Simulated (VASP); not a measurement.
VASP runs on CeO2 (space group Fm-3m) share one base input (PBE GGA, plane waves, VASP's PBE PAW potentials (set 64)) and change the settings named in each case.

### POSCAR
```
CeO2
1.0
  0.0000000000   2.7432930000   2.7432930000
  2.7432930000   0.0000000000   2.7432930000
  2.7432930000   2.7432930000   0.0000000000
Ce O
1 2
direct
  0.0000000000   0.0000000000   0.0000000000
  0.2500000000   0.2500000000   0.2500000000
  0.7500000000   0.7500000000   0.7500000000
```

**KPOINTS**
```
K-points
0
gamma
 7 7 7
```

### INCAR
```
LASPH = .TRUE.   # aspherical one-centre terms
PREC = Accurate
ISMEAR = -1   # Fermi-Dirac
ISIF = 2   # forces and stress, cell fixed
ALGO = Normal
SYSTEM = CeO2
EDIFF = 1E-6
ENCUT = 400
LMAXMIX = 6
SIGMA = 0.01   # width (eV)
LCHARG = .FALSE.
LREAL = .FALSE.   # projection in real space or not
GGA = PE   # PBE
LWAVE = .FALSE.
NELM = 100   # most electronic steps
```

POTCAR, in this order: Ce O (PBE.64 set). Program: vasp_std.

```csv
change,E (eV/atom),P (GPa),gap on the mesh (eV)
base run,-8.7568,-6.97,1.86
GGA = PS,…,…,…
"GGA_COMPAT = .FALSE., LNONCOLLINEAR = .TRUE., LSORBIT = .TRUE., MAGMOM = 0.0 0.0 0.0 0.0 0.0 0.0 0.0 0.0 0.0, program vasp_ncl",-8.8678,-6.97,1.76
KPOINTS 5×5×5 Γ-centred mesh,…,…,…
"LDAU = .TRUE., LDAUJ = 0 0, LDAUL = 3 -1, LDAUTYPE = 2, LDAUU = 2.0 0",-8.4818,-5.53,2.04
```

Problem. What belongs in the gaps?

Solution. 
- GGA = PS, E (eV/atom): -9.1769
- GGA = PS, P (GPa): -13.38
- GGA = PS, gap on the mesh (eV): 1.86
- KPOINTS 5×5×5 Γ-centred mesh, E (eV/atom): -8.7572
- KPOINTS 5×5×5 Γ-centred mesh, P (GPa): -6.97
- KPOINTS 5×5×5 Γ-centred mesh, gap on the mesh (eV): 1.98

Energies of different potentials or functionals have different zeros. At this cut-off the stress carries a Pulay error, which pulls relaxed volumes low.

The structure comes from a computed database's CeO2 entry; how it stands against other phases isn't given here. The cell was not relaxed at this level. The run is not spin-polarised, so no magnetic state was tried.
